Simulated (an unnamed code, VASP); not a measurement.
# Cross-check of TiO2 between VASP and the unnamed code

Wanted: the spread between two codes on one cell, functional and k mesh. The cell is taken from a series of runs on this material, whose earlier steps may have relaxed, scaled, displaced or heated it; both programs get it as it stands.

Main program and level: unnamed code; plane waves, with VASP 6.6.1 beside it; PBE.

### 1. Starting point

The cell holds 3 atoms: 1 Ti and 2 O. Cell: a = 2.968 Å, b = 2.904 Å, c = 28.700 Å, α = 90.0°, β = 90.0°, γ = 120.7°. Vacuum lies along c.

### 2. VASP: zone-centre phonons, PBE, pair 1

Second derivatives magnify differences that forces hide, and they need a tight electronic threshold.

Lines of VASP's logs that name or quote its potential files are left out.

Input file INCAR:

```
SYSTEM = TiO2
PREC = Accurate
ENCUT = 600
EDIFF = 1E-08
NELM = 120
ISMEAR = 0
SIGMA = 0.01
LREAL = .FALSE.
ALGO = Normal
GGA = PE
NBANDS = 18
LASPH = .TRUE.
LORBIT = 11
LWAVE = .FALSE.
LCHARG = .FALSE.
ISIF = 2
IBRION = 8
GGA_COMPAT = .FALSE.
EFERMI = MIDGAP
NELMDL = -8
KPAR = 2
```

Input file POSCAR:

```
TiO2
1.0
    2.9680998725      0.0000000000      0.0000000000
   -1.4840499362      2.4955824180      0.0000000000
    0.0000000000      0.0000000000     28.7000000000
Ti O
1 2
Direct
    0.3338387445      0.6676774889      0.3484320557
    0.6664139611      0.3328279221      0.3875039280
    0.6664139611      0.3328279221      0.3093601834
```

Input file KPOINTS:

```
Automatic mesh
0
Gamma
12 12 1
0 0 0
```

PAW data sets: Ti_sv and O (PBE family, release 64).

Run with:

```
$ mpirun -np 2 vasp_std
```

Numbers of over 12 decimals in the logs are rounded to 6 here.

Output:

```text
[banner, memory and clock lines left out]
running    2 mpi-ranks, on    1 nodes
 distrk:  each k-point on    1 cores,    2 groups
 distr:  one band on    1 cores,    1 groups

 POSCAR found type information on POSCAR TiO
 POSCAR found :  2 types and       3 ions
 LDA part: xc-table for (Slater+PW92), standard interpolation
 POSCAR, INCAR and KPOINTS ok, starting setup
 FFT: planning ... GRIDC
 FFT: planning ... GRID_SOFT
 FFT: planning ... GRID
 WAVECAR not read
 entering main loop
       N       E                     dE             d eps       ncg     rms          rms(c)
DAV:   1     0.236104583922E+03    0.23610E+03   -0.12389E+04  1892   0.119E+03
DAV:   2     0.413294950289E+01   -0.23197E+03   -0.22386E+03  2156   0.299E+02
DAV:   3    -0.320493426528E+02   -0.36182E+02   -0.36034E+02  2368   0.122E+02
DAV:   4    -0.334932071588E+02   -0.14439E+01   -0.14417E+01  2212   0.239E+01
DAV:   5    -0.335730325708E+02   -0.79825E-01   -0.79795E-01  2254   0.427E+00
DAV:   6    -0.335754036676E+02   -0.23711E-02   -0.23710E-02  2138   0.669E-01
DAV:   7    -0.335754413825E+02   -0.37715E-04   -0.37715E-04  2290   0.904E-02
DAV:   8    -0.335754419068E+02   -0.52425E-06   -0.52418E-06  2164   0.101E-02    0.207E+01
DAV:   9    -0.276582400599E+02    0.59172E+01   -0.68569E+01  1924   0.793E+01    0.198E+01
DAV:  10    -0.266063725360E+02    0.10519E+01   -0.55215E+01  1874   0.594E+01    0.973E+00
DAV:  11    -0.252194400587E+02    0.13869E+01   -0.30930E+00  1786   0.203E+01    0.318E+00
DAV:  12    -0.251144574566E+02    0.10498E+00   -0.77128E-01  2252   0.730E+00    0.149E+00
DAV:  13    -0.251218847989E+02   -0.74273E-02   -0.84706E-02  1814   0.272E+00    0.561E-01
DAV:  14    -0.251192915038E+02    0.25933E-02   -0.84224E-03  1882   0.805E-01    0.502E-01
[...]
DAV:  25    -0.251160012207E+02   -0.45998E-05   -0.10193E-06  2112   0.857E-03    0.111E-03
DAV:  26    -0.251160019071E+02   -0.68648E-06   -0.10209E-07  1824   0.298E-03    0.131E-04
DAV:  27    -0.251160030161E+02   -0.11090E-05   -0.23903E-08  1674   0.978E-04    0.185E-04
DAV:  28    -0.251160034566E+02   -0.44051E-06   -0.78793E-09  1490   0.474E-04    0.722E-05
DAV:  29    -0.251160035329E+02   -0.76302E-07   -0.49346E-10  1182   0.180E-04    0.457E-05
DAV:  30    -0.251160035618E+02   -0.28893E-07   -0.88213E-12   998   0.147E-04    0.205E-05
DAV:  31    -0.251160035734E+02   -0.11531E-07    0.12162E-10   976   0.657E-05    0.547E-06
DAV:  32    -0.251160035770E+02   -0.36052E-08    0.19262E-10   998   0.362E-05
   1 F= -.25116004E+02 E0= -.25116004E+02  d E =0.000000E+00
 Linear response reoptimize wavefunctions to high precision
DAV:   1    -0.251160035823E+02   -0.53524E-08    0.18507E-10  1044   0.358E-05
DAV:   2    -0.251160035823E+02   -0.36380E-10    0.20422E-10  1000   0.144E-05
 Linear response DOF=           6
 Linear response progress:
  Degree of freedom:   1/  6
       N       E                     dE             d eps       ncg     rms          rms(c)
RMM:   1    -0.703824575642E+00   -0.70382E+00    0.73599E+00  2756   0.124E+02
RMM:   2    -0.680699776059E+00    0.23125E-01   -0.14434E-01  4372   0.349E+00    0.268E-01
RMM:   3    -0.677820134111E+00    0.28796E-02   -0.22932E-02  5061   0.927E-01    0.146E-01
RMM:   4    -0.676880941797E+00    0.93919E-03   -0.13557E-02  5438   0.474E-01    0.271E-02
RMM:   5    -0.677741113063E+00   -0.86017E-03   -0.23502E-03  5808   0.182E-01    0.237E-02
RMM:   6    -0.678641991176E+00   -0.90088E-03   -0.25177E-04  5420   0.705E-02    0.895E-03
RMM:   7    -0.678927916878E+00   -0.28593E-03   -0.94366E-05  5643   0.376E-02    0.348E-03
RMM:   8    -0.678879734445E+00    0.48182E-04   -0.43195E-05  5956   0.179E-02    0.896E-04
RMM:   9    -0.678837997133E+00    0.41737E-04   -0.15243E-05  5990   0.931E-03    0.162E-03
RMM:  10    -0.678886734623E+00   -0.48737E-04   -0.10232E-05  5612   0.559E-03    0.456E-04
RMM:  11    -0.678902571822E+00   -0.15837E-04   -0.14309E-05  6138   0.334E-03    0.855E-05
RMM:  12    -0.678911224347E+00   -0.86525E-05   -0.11843E-05  6050   0.210E-03    0.149E-04
[...]
RMM:  14    -0.655602373916E+00   -0.19682E-05   -0.10478E-06  3506   0.828E-04    0.199E-05
RMM:  15    -0.655602623096E+00   -0.24918E-06   -0.34533E-07  3612   0.545E-04    0.142E-05
RMM:  16    -0.655604197946E+00   -0.15749E-05   -0.30534E-07  3255   0.416E-04    0.534E-05
RMM:  17    -0.655603078817E+00    0.11191E-05   -0.13345E-07  3272   0.300E-04    0.157E-05
RMM:  18    -0.655602872392E+00    0.20643E-06   -0.14587E-07  3452   0.219E-04    0.805E-06
RMM:  19    -0.655602608866E+00    0.26353E-06   -0.90799E-08  3584   0.164E-04    0.401E-06
RMM:  20    -0.655602543256E+00    0.65610E-07   -0.50755E-08  3571   0.124E-04    0.650E-06
RMM:  21    -0.655602552218E+00   -0.89623E-08   -0.43321E-08  3428   0.958E-05    0.811E-06
 first order change of Fermi-energy  -0.55950E+00
 force on displaced ion       1 direction 2 :  -0.000 -10.833  -0.000
 Linear response progress:
  Degree of freedom:   3/  6
       N       E                     dE             d eps       ncg     rms          rms(c)
RMM:   1    -0.102066402893E+01   -0.10207E+01    0.57815E-01  1589   0.127E+02
RMM:   2    -0.992871417844E+00    0.27793E-01   -0.14887E-01  2410   0.326E+00    0.289E-01
[...]
RMM:  24    -0.989057414854E+00   -0.22089E-07    0.15130E-08  2991   0.114E-05    0.386E-07
RMM:  25    -0.989057408510E+00    0.63442E-08    0.19331E-08  3061   0.774E-06    0.182E-07
 first order change of Fermi-energy  -0.60675E-03
 force on displaced ion       1 direction 3 :   0.000   0.000 -23.322
 Linear response progress:
  Degree of freedom:   4/  6
       N       E                     dE             d eps       ncg     rms          rms(c)
RMM:   1    -0.366183695084E+00   -0.36618E+00    0.16952E-01  5945   0.377E+00
RMM:   2    -0.354206580081E+00    0.11977E-01   -0.13190E-02  4996   0.914E-01    0.189E-01
RMM:   3    -0.356070679076E+00   -0.18641E-02   -0.30968E-03  5877   0.309E-01    0.101E-01
RMM:   4    -0.357981846232E+00   -0.19112E-02   -0.86996E-04  5743   0.191E-01    0.245E-02
RMM:   5    -0.358252294731E+00   -0.27045E-03   -0.38600E-04  6540   0.872E-02    0.610E-03
RMM:   6    -0.358245527425E+00    0.67673E-05   -0.71886E-05  6652   0.389E-02    0.408E-03
RMM:   7    -0.358234506948E+00    0.11020E-04   -0.21938E-05  6592   0.194E-02    0.303E-03
RMM:   8    -0.358229374949E+00    0.51320E-05   -0.59321E-06  6520   0.110E-02    0.869E-04
RMM:   9    -0.358236322774E+00   -0.69478E-05   -0.44549E-06  6638   0.594E-03    0.300E-04
RMM:  10    -0.358238804967E+00   -0.24822E-05   -0.20339E-07  6785   0.332E-03    0.953E-05
RMM:  11    -0.358238947054E+00   -0.14209E-06   -0.10007E-06  6737   0.186E-03    0.720E-05
RMM:  12    -0.358238661709E+00    0.28535E-06    0.89725E-08  6727   0.108E-03    0.505E-05
RMM:  13    -0.358238349555E+00    0.31215E-06   -0.38771E-07  6705   0.623E-04    0.200E-05
RMM:  14    -0.358238441151E+00   -0.91596E-07   -0.33072E-08  6857   0.365E-04    0.220E-05
RMM:  15    -0.358238383031E+00    0.58119E-07   -0.81304E-08  6698   0.213E-04    0.671E-06
RMM:  16    -0.358238349172E+00    0.33860E-07   -0.32366E-08  6786   0.125E-04    0.255E-06
RMM:  17    -0.358238349296E+00   -0.12460E-09   -0.39773E-08  6627   0.732E-05    0.684E-06
 first order change of Fermi-energy  -0.74548E-05
 force on displaced ion       2 direction 1 :   0.467   0.079  -0.004
 Linear response progress:
  Degree of freedom:   5/  6
       N       E                     dE             d eps       ncg     rms          rms(c)
RMM:   1    -0.367024380391E+00   -0.36702E+00    0.15523E-01  3442   0.382E+00
RMM:   2    -0.353704646977E+00    0.13320E-01   -0.13964E-02  2905   0.941E-01    0.194E-01
RMM:   3    -0.355594052747E+00   -0.18894E-02   -0.31909E-03  3392   0.313E-01    0.105E-01
RMM:   4    -0.357548472612E+00   -0.19544E-02   -0.95494E-04  3331   0.196E-01    0.315E-02
RMM:   5    -0.357748145002E+00   -0.19967E-03   -0.37224E-04  3650   0.987E-02    0.248E-02
RMM:   6    -0.357849772382E+00   -0.10163E-03   -0.96748E-05  3495   0.561E-02    0.558E-03
RMM:   7    -0.357814605875E+00    0.35167E-04   -0.41292E-05  3858   0.304E-02    0.247E-03
RMM:   8    -0.357825018058E+00   -0.10412E-04   -0.12202E-05  3803   0.153E-02    0.118E-03
RMM:   9    -0.357829404903E+00   -0.43868E-05   -0.10120E-06  3798   0.821E-03    0.705E-04
RMM:  10    -0.357828821526E+00    0.58338E-06   -0.43579E-07  3868   0.464E-03    0.380E-04
RMM:  11    -0.357828078860E+00    0.74267E-06   -0.10785E-06  3914   0.262E-03    0.161E-04
RMM:  12    -0.357826994348E+00    0.10845E-05   -0.16763E-06  3888   0.152E-03    0.575E-05
RMM:  13    -0.357826469826E+00    0.52452E-06   -0.66690E-07  3914   0.851E-04    0.408E-05
RMM:  14    -0.357826566262E+00   -0.96436E-07   -0.38827E-07  3859   0.502E-04    0.140E-05
RMM:  15    -0.357826518663E+00    0.47599E-07   -0.46694E-08  3931   0.285E-04    0.481E-06
RMM:  16    -0.357826538297E+00   -0.19634E-07    0.12625E-09  3903   0.166E-04    0.445E-06
RMM:  17    -0.357826475936E+00    0.62360E-07   -0.13418E-08  3755   0.101E-04    0.539E-06
RMM:  18    -0.357826494589E+00   -0.18653E-07   -0.42676E-08  3946   0.592E-05    0.281E-06
RMM:  19    -0.357826499164E+00   -0.45753E-08    0.27116E-08  3717   0.358E-05    0.213E-06
 first order change of Fermi-energy   0.28070E+00
 force on displaced ion       2 direction 2 :   0.000   0.483  -0.635
 Linear response progress:
  Degree of freedom:   6/  6
       N       E                     dE             d eps       ncg     rms          rms(c)
RMM:   1    -0.422843373121E+00   -0.42284E+00    0.12323E-01  3333   0.378E+00
RMM:   2    -0.405937910301E+00    0.16905E-01   -0.15656E-02  3005   0.901E-01    0.268E-01
RMM:   3    -0.406878510945E+00   -0.94060E-03   -0.21674E-03  3052   0.294E-01    0.157E-01
RMM:   4    -0.407592802677E+00   -0.71429E-03   -0.14299E-03  2913   0.266E-01    0.141E-01
RMM:   5    -0.408057256884E+00   -0.46445E-03   -0.53462E-04  3012   0.163E-01    0.215E-02
RMM:   6    -0.407886137204E+00    0.17112E-03   -0.17963E-04  3482   0.741E-02    0.905E-03
RMM:   7    -0.407883708700E+00    0.24285E-05   -0.42015E-05  3819   0.333E-02    0.102E-02
RMM:   8    -0.407897832853E+00   -0.14124E-04   -0.96914E-06  3737   0.155E-02    0.135E-02
RMM:   9    -0.407824279184E+00    0.73554E-04   -0.55660E-06  3249   0.202E-02    0.423E-03
RMM:  10    -0.407809188437E+00    0.15091E-04   -0.33886E-06  3219   0.106E-02    0.545E-03
RMM:  11    -0.407804055761E+00    0.51327E-05    0.78535E-06  3439   0.595E-03    0.499E-03
RMM:  12    -0.407801505949E+00    0.25498E-05    0.83022E-06  3370   0.634E-03    0.151E-03
RMM:  13    -0.407791491427E+00    0.10015E-04    0.12829E-05  3465   0.512E-03    0.307E-03
RMM:  14    -0.407783951634E+00    0.75398E-05    0.97129E-06  3306   0.347E-03    0.954E-04
[...]
RMM:  18    -0.407778335895E+00    0.70540E-06    0.98220E-07  3659   0.379E-04    0.377E-05
RMM:  19    -0.407777992214E+00    0.34368E-06    0.77513E-07  3592   0.220E-04    0.505E-05
RMM:  20    -0.407777913298E+00    0.78916E-07    0.73956E-07  3457   0.154E-04    0.149E-05
RMM:  21    -0.407777828777E+00    0.84521E-07    0.53440E-07  3499   0.121E-04    0.299E-05
RMM:  22    -0.407777794644E+00    0.34133E-07    0.38702E-07  3685   0.726E-05    0.605E-06
RMM:  23    -0.407777779085E+00    0.15559E-07    0.13020E-07  3563   0.458E-05    0.545E-06
RMM:  24    -0.407777771993E+00    0.70927E-08    0.13072E-07  3741   0.267E-05    0.214E-06
RMM:  25    -0.407777767298E+00    0.46951E-08    0.83461E-08  3766   0.142E-05    0.428E-07
 first order change of Fermi-energy  -0.21519E+01
 force on displaced ion       2 direction 3 :  -0.000  -0.569 -20.834
 Linear response finished
```

OUTCAR, selected parts (step 2):

```text
ion  position               nearest neighbor table
   1  0.334  0.668  0.348-   2 2.00   3 2.00   2 2.04   3 2.04   2 2.04   3 2.04
   2  0.666  0.333  0.388-   1 2.00   1 2.04   1 2.04
   3  0.666  0.333  0.309-   1 2.00   1 2.04   1 2.04

  LATTYP: Found a base centered orthorhombic cell.
 ALAT       =     2.9680998725
 B/A-ratio  =     1.6816027258
 C/A-ratio  =     9.6694859448

 Subroutine GETGRP returns: Found  4 space group operations
 (whereof  2 operations were pure point group operations)

The static configuration has the point symmetry C_1h.
 The point group associated with its full space group is C_2v.

 Found     43 irreducible k-points:

   k-points           NKPTS =     43   k-points in BZ     NKDIM =     43   number of bands    NBANDS=     18

   dimension x,y,z NGX =    24 NGY =   24 NGZ =  240
   dimension x,y,z NGXF=    48 NGYF=   48 NGZF=  480

   ENCUT  =  600.0 eV  44.10 Ry    6.64 a.u.   5.93  5.80 57.32*2*pi/ulx,y,z

   NELECT =      24.0000    total number of electrons

 k-points in reciprocal lattice and weights: Automatic mesh
   0.00000000  0.00000000  0.00000000       0.007
   0.08333333 -0.00000000  0.00000000       0.028
   0.16666667  0.00000000  0.00000000       0.028
   0.25000000 -0.00000000  0.00000000       0.028
   0.33333333  0.00000000  0.00000000       0.028
   0.41666667  0.00000000  0.00000000       0.028
   0.50000000 -0.00000000  0.00000000       0.014
   0.00000000  0.08333333  0.00000000       0.014
   0.08333333  0.08333333  0.00000000       0.028
[...]
0.16666667  0.41666667  0.00000000       0.014
   0.00000000  0.50000000  0.00000000       0.007

 average (electrostatic) potential at core
       1 -87.5053       2 -80.6071       3 -80.6071

  Total       -2.0268351     -0.8641923      0.0629975     -0.0000000      0.0000000      0.0000000
  in kB      -15.2755434     -6.5131135      0.4747902     -0.0000000      0.0000000      0.0000000
  external PRESSURE =      -7.1046222 kB  Pullay stress =       0.0000000 kB

  energy-cutoff  :      600.00
  volume of cell :      212.58
      direct lattice vectors                 reciprocal lattice vectors
     2.968099872  0.000000000  0.000000000     0.336915887  0.200354032  0.000000000
    -1.484049936  2.495582418  0.000000000     0.000000000  0.400708064  0.000000000
     0.000000000  0.000000000 28.700000000     0.000000000  0.000000000  0.034843206

 POSITION                                       TOTAL-FORCE (eV/Angst)
 -----------------------------------------------------------------------------------
      0.00000      1.66624     10.00000        -0.000000     -0.013613      0.000000
      1.48405      0.83060     11.12136         0.000000      0.006806      0.064160
      1.48405      0.83060      8.87864         0.000000      0.006806     -0.064160
 -----------------------------------------------------------------------------------
    total drift:                               -0.000000     -0.000207      0.000037

 Eigenvectors and eigenvalues of the dynamical matrix
 ----------------------------------------------------

   1 f  =   21.416643 THz   134.564735 2PiTHz  714.382305 cm-1    88.572078 meV
             X         Y         Z           dx          dy          dz
      0.000000  1.666244 10.000000     0.000000    0.022312    0.000000
      1.484050  0.830600 11.121363    -0.000000   -0.019466   -0.706663
      1.484050  0.830600  8.878637    -0.000000   -0.019466    0.706663

   2 f  =   17.252273 THz   108.399229 2PiTHz  575.473885 cm-1    71.349636 meV
             X         Y         Z           dx          dy          dz
      0.000000  1.666244 10.000000     0.000000   -0.000000    0.632530
      1.484050  0.830600 11.121363    -0.000000   -0.022018   -0.547237
      1.484050  0.830600  8.878637     0.000000    0.022018   -0.547237

   3 f  =   11.732740 THz    73.718980 2PiTHz  391.362084 cm-1    48.522692 meV
             X         Y         Z           dx          dy          dz
      0.000000  1.666244 10.000000    -0.000000   -0.632487    0.000000
      1.484050  0.830600 11.121363     0.000000    0.547131   -0.025057
      1.484050  0.830600  8.878637     0.000000    0.547131    0.025057

   4 f  =   11.446085 THz    71.917874 2PiTHz  381.800303 cm-1    47.337183 meV
             X         Y         Z           dx          dy          dz
      0.000000  1.666244 10.000000    -0.632916    0.000000   -0.000000
      1.484050  0.830600 11.121363     0.547456   -0.000000    0.000000
      1.484050  0.830600  8.878637     0.547456   -0.000000   -0.000000

   5 f/i=    0.000211 THz     0.001325 2PiTHz    0.007036 cm-1     0.000872 meV
             X         Y         Z           dx          dy          dz
      0.000000  1.666244 10.000000     0.774220   -0.000000   -0.000000
      1.484050  0.830600 11.121363     0.447539   -0.000000   -0.000000
      1.484050  0.830600  8.878637     0.447539   -0.000000   -0.000000

   6 f/i=    0.001973 THz     0.012396 2PiTHz    0.065808 cm-1     0.008159 meV
             X         Y         Z           dx          dy          dz
      0.000000  1.666244 10.000000    -0.000000   -0.000000   -0.774287
      1.484050  0.830600 11.121363    -0.000000   -0.000046   -0.447482
      1.484050  0.830600  8.878637    -0.000000    0.000046   -0.447482

   7 f/i=    0.003291 THz     0.020675 2PiTHz    0.109760 cm-1     0.013609 meV
             X         Y         Z           dx          dy          dz
      0.000000  1.666244 10.000000     0.000000    0.774250   -0.000000
      1.484050  0.830600 11.121363     0.000000    0.447514   -0.000105
      1.484050  0.830600  8.878637     0.000000    0.447514    0.000105

   8 f/i=    9.633125 THz    60.526708 2PiTHz  321.326455 cm-1    39.839385 meV
             X         Y         Z           dx          dy          dz
      0.000000  1.666244 10.000000     0.000000    0.000000    0.000000
      1.484050  0.830600 11.121363    -0.707107    0.000000   -0.000000
      1.484050  0.830600  8.878637     0.707107   -0.000000   -0.000000

   9 f/i=    9.894344 THz    62.167998 2PiTHz  330.039798 cm-1    40.919701 meV
             X         Y         Z           dx          dy          dz
      0.000000  1.666244 10.000000    -0.000000   -0.000000    0.019655
      1.484050  0.830600 11.121363     0.000000    0.706764   -0.017078
      1.484050  0.830600  8.878637    -0.000000   -0.706764   -0.017078

 ELASTIC MODULI CONTR FROM IONIC RELAXATION (kBar)
 Direction    XX          YY          ZZ          XY          YZ          ZX
 --------------------------------------------------------------------------------
 XX         -14.1389    -14.7614    -82.2617     -0.0000      0.0000     -0.0000
 YY         -14.7614    -15.4610    -87.9629     -0.0000      0.0000     -0.0000
 ZZ         -82.2617    -87.9629   -565.8478     -0.0000      0.0000      0.0000
 XY          -0.0000     -0.0000     -0.0000     -3.7652      0.0000     -0.0000
 YZ           0.0000      0.0000      0.0000      0.0000     -0.3430     -0.0000
 ZX          -0.0000     -0.0000      0.0000     -0.0000     -0.0000     -0.0000
 --------------------------------------------------------------------------------
```

This run has no spin polarisation, so a moment on Ti, if there is one, isn't seen.

(Continued in part 2 of 3.)

[Lines on the potential files, build, host, timing and source positions are cut from VASP's logs without a mark.]

[Logs are printed without paths, hosts, clocks, repeated set-up lines and the standing remarks that a program may print on its own settings, such as how far it seeks lower states.]

[Hosts, paths, dates, database ids (printed as entryN), source tags and the programs' standing remarks are cut or masked in the printed files.]

[VASP runs that did not converge can be left out without a line of their own.]
